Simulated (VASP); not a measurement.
VASP runs on Tm (hcp) share one base input (PBE GGA, plane waves, VASP's PBE PAW potentials (set 64)) and change the settings named in each case.

POSCAR:
```
Tm
1
    1.7228200000    -3.1496580000     0.0000000000
    1.7228200000     3.1496580000     0.0000000000
    0.0000000000     0.0000000000     5.5545180000
Tm
2
Direct
  0.3333330000   0.6666670000   0.2500000000
  0.6723880000   0.3390540000   0.7500000000
```

### INCAR
```
! general
SYSTEM =Tm
PREC   =Accurate
ENCUT  =400
LREAL  =F
LASPH  =T

! electronic loop
EDIFF  =1E-6
NELM   =100
ALGO   =Normal
LMAXMIX=6

! smearing
ISMEAR =1
SIGMA  =0.1

! functional
GGA    =PE

! ions
ISIF   =2

! output
LWAVE  =F
LCHARG =F
```

### KPOINTS
```
kpoints
0
Gamma
 11 11 6
0 0 0
```

POTCAR, in this order: Tm_3 (PBE.64 set). Program: vasp_std.

```
change       electronic steps
-----------  ----------------
base run                   11
NBANDS = 10                13
NBANDS = 11                12
NBANDS = 17                11
NBANDS = 26                11
```
 The 4f electrons are frozen in the core of the lanthanide potential, so the 4f levels and their magnetism are missing.

The system is Tm metal in a distorted hcp structure. The cell was not relaxed at this level: it is strained in the basal plane, so that it is no longer exactly hexagonal, and atoms are displaced from their ideal sites.
